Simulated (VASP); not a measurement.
These are LDA (Ceperley-Alder, Perdew-Zunger), VASP's LDA PAW potentials (set 64) (plane waves; VASP 6.6.1) values and carry that method's errors.

The input files of a VASP run:

### KPOINTS
```
Automatic mesh
0
Gamma
8 8 8
0 0 0
```

**INCAR**
```
SYSTEM = KI
PREC = Accurate
ENCUT = 500
EDIFF = 1E-6
NELM = 100
ALGO = Normal
LREAL = .FALSE.
LASPH = .TRUE.
ISMEAR = 0
SIGMA = 0.05
LMAXMIX = 4
LWAVE = .FALSE.
LCHARG = .FALSE.
IBRION = 2
ISIF = 3
NSW = 40
EDIFFG = -0.02
PSTRESS = 300
```

POSCAR:
```
KI
1
    0.0000000000     2.8667461047     2.8667461047
    2.8667461047     0.0000000000     2.8667461047
    2.8667461047     2.8667461047     0.0000000000
K I
1 1
Direct
  1.0000000000   1.0000000000   0.0000000000
  0.5000000000   0.5000000000   0.5000000000
```

POTCAR, in this order: K_sv I (LDA.64 set). Program: vasp_std.

The run wrote:

**OSZICAR**
```
       N       E                     dE             d eps       ncg     rms          rms(c)
DAV:   1     0.104619097961E+03    0.10462E+03   -0.72187E+03   696   0.121E+03
DAV:   2     0.871193977416E+00   -0.10375E+03   -0.96174E+02   812   0.300E+02
DAV:   3    -0.418102797800E+01   -0.50522E+01   -0.50234E+01   892   0.561E+01
DAV:   4    -0.441501277958E+01   -0.23398E+00   -0.23377E+00  1204   0.124E+01
DAV:   5    -0.441772332954E+01   -0.27105E-02   -0.27104E-02   876   0.116E+00    0.142E+01
DAV:   6    -0.434171870613E+01    0.76005E-01   -0.86078E-02   868   0.206E+00    0.897E+00
DAV:   7    -0.432928183621E+01    0.12437E-01   -0.11802E-01   880   0.225E+00    0.533E-01
DAV:   8    -0.432594529835E+01    0.33365E-02   -0.21991E-02   864   0.140E+00    0.141E-01
DAV:   9    -0.432600937464E+01   -0.64076E-04   -0.97933E-04   920   0.259E-01    0.703E-02
DAV:  10    -0.432601005037E+01   -0.67573E-06   -0.88566E-05   956   0.104E-01    0.733E-02
DAV:  11    -0.432600564676E+01    0.44036E-05   -0.20715E-05   908   0.497E-02    0.118E-02
DAV:  12    -0.432600578499E+01   -0.13823E-06   -0.32220E-06   900   0.170E-02
   1 F= 0.44968334E+01 E0= 0.44968334E+01  d E =0.449683E+01
```

OUTCAR:
```
------------------------ aborting loop because EDIFF is reached ----------------------------------------
  FORCE on cell =-STRESS in cart. coord.  units (eV):
  Direction    XX          YY          ZZ          XY          YZ          ZX
  --------------------------------------------------------------------------------------
  Total        8.8044804      8.8044804      8.8044804      0.0000000      0.0000000     -0.0000000
  in kB      299.3757550    299.3757550    299.3757550      0.0000000      0.0000000     -0.0000000
  external PRESSURE =      -0.6242450 kB  Pullay stress =     300.0000000 kB
  volume of cell :       47.12
      direct lattice vectors                 reciprocal lattice vectors
     0.000000000  2.866746105  2.866746105    -0.174413771  0.174413771  0.174413771
     2.866746105  0.000000000  2.866746105     0.174413771 -0.174413771  0.174413771
     2.866746105  2.866746105  0.000000000     0.174413771  0.174413771 -0.174413771
  FREE ENERGIE OF THE ION-ELECTRON SYSTEM (eV)
  ---------------------------------------------------
  free  energy   TOTEN  =        -4.3260057850 eV

  energy  without entropy=       -4.3260057850  energy(sigma->0) =       -4.32600578
  enthalpy is  TOTEN    =         4.4968333559 eV   P V=        8.8228391409

 reached required accuracy - stopping structural energy minimisation
```
(Selected blocks of OUTCAR.)

The compound is KI in the rock salt structure, which is hypothetical at this pressure: real KI changes to the CsCl structure at a far lower one, and the relaxation keeps the rock salt symmetry. It was relaxed first under an external pressure of 30 GPa.
